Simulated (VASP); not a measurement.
A VASP calculation is set up with these files.

**POSCAR**
```
ZrSe2
1
    1.8850000000    -3.2649160000     0.0000000000
    1.8850000000     3.2649160000     0.0000000000
    0.0000000000     0.0000000000     6.1400000000
Zr Se
1 2
Direct
  0.0000000000   0.0000000000   0.0000000000
  0.3333330000   0.6666670000   0.2550000000
  0.6666670000   0.3333330000   0.7450000000
```

### KPOINTS
```
Automatic mesh
0
Gamma
6 6 4
0 0 0
```

INCAR:
```
SYSTEM = ZrSe2
PREC = Accurate
ENCUT = 400
EDIFF = 1E-6
NELM = 100
ALGO = Normal
LREAL = .FALSE.
LASPH = .TRUE.
ISMEAR = 0
SIGMA = 0.05
GGA = PE
LMAXMIX = 4
LWAVE = .FALSE.
LCHARG = .FALSE.
ISIF = 2
ISPIN = 2
MAGMOM = 1.0 1.0 1.0 1.0
```

POTCAR, in this order: Zr_sv Se (PBE.64 set). Program: vasp_std.

Task: One choice in this input is risky. Which, and does it do harm here?

Result: The risk: MAGMOM holds more values than there are atoms. Here it does no harm: the run (PBE GGA, plane waves, VASP's PBE PAW potentials (set 64)) converges to the same energy and pressure as with the safe setting.
**OSZICAR**
```
       N       E                     dE             d eps       ncg     rms          rms(c)
DAV:   1     0.145371573582E+03    0.14537E+03   -0.99413E+03  1728   0.974E+02
DAV:   2    -0.122737168827E+02   -0.15765E+03   -0.15465E+03  2258   0.254E+02
DAV:   3    -0.203110555817E+02   -0.80373E+01   -0.79987E+01  2706   0.528E+01
DAV:   4    -0.205509704655E+02   -0.23991E+00   -0.23965E+00  2488   0.726E+00
DAV:   5    -0.205537039864E+02   -0.27335E-02   -0.27325E-02  2486   0.755E-01    0.150E+01
DAV:   6    -0.194922126018E+02    0.10615E+01   -0.56313E+00  1942   0.131E+01    0.593E+00
DAV:   7    -0.195341714034E+02   -0.41959E-01   -0.60354E-01  2086   0.446E+00    0.359E+00
DAV:   8    -0.195355853351E+02   -0.14139E-02   -0.73184E-02  2272   0.156E+00    0.184E+00
DAV:   9    -0.195374494334E+02   -0.18641E-02   -0.10094E-02  2310   0.680E-01    0.455E-01
DAV:  10    -0.195385551978E+02   -0.11058E-02   -0.34164E-03  1964   0.420E-01    0.180E-01
DAV:  11    -0.195387839846E+02   -0.22879E-03   -0.60833E-04  2324   0.190E-01    0.628E-02
DAV:  12    -0.195388156773E+02   -0.31693E-04   -0.38371E-05  2264   0.408E-02    0.310E-02
DAV:  13    -0.195388246948E+02   -0.90174E-05   -0.77946E-06  2040   0.184E-02    0.127E-02
DAV:  14    -0.195388309282E+02   -0.62335E-05   -0.92289E-06  1908   0.191E-02    0.365E-03
DAV:  15    -0.195388316383E+02   -0.71004E-06   -0.51587E-07  1302   0.492E-03
   1 F= -.19538832E+02 E0= -.19538831E+02  d E =-.169420E-05  mag=     0.0001
```

The compound is ZrSe2 in the 1T layered structure. The cell was not relaxed at this level.
